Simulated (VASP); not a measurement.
Consider the following.

```yaml
crystal:
  lattice:
    - [2.82192, 0.00000, 0.00000]
    - [0.00000, 2.82192, 0.00000]
    - [0.00000, 0.00000, 2.82192]
  atoms:
    - { symbol: Al, position: [0.50000, 0.50000, 0.50000] }
    - { symbol: Co, position: [0.00000, 0.00000, 0.00000] }
```

These are PBEsol GGA, VASP's PBE PAW potentials (set 64) (plane waves; VASP) values and carry that method's errors. Numerical set-up: 480 eV cut-off, 16×16×16 Γ-centred mesh, first-order Methfessel-Paxton smearing of 0.10 eV, potentials Al Co.

Stress in GPa, positive for a compressed cell; the cube axes lie along x, y and z, and the ions stay on their sites.

```tsv
strain	σxx	σyy	σzz
none	0.21	0.21	0.21
εzz = +0.5 %	-0.43	-0.43	-1.39
εzz = -0.5 %	0.85	0.85	1.89
εzz = +1.0 %	-1.06	-1.06	-2.88
εzz = -1.0 %	1.51	1.51	3.64
εzz = +1.5 %	-1.71	-1.71	-4.25
εzz = -1.5 %	2.18	2.18	5.46
εzz = +2.0 %	-2.40	-2.40	-5.54
εzz = -2.0 %	2.87	2.87	7.37
```

**Question.** Fit C11 and C12 to these rows, and predict the stress for εzz = -2.5 %.

**Answer.** Least squares on Δσ_i = −C11 ε_i − C12 (ε_j + ε_k) over all components shown gives C11 = 324 GPa and C12 = 131 GPa, and so σxx, σyy, σzz = 3.47, 3.47, 8.30 GPa. The run gave 3.58, 3.58, 9.35 GPa; the difference holds the non-linear terms and numerical noise.

Left out are shears, moved atoms, failed runs and, from the fit, strains over 2.5 %.

The compound is CoAl in the CsCl type structure. The run is not spin-polarised, so no magnetic state was tried.
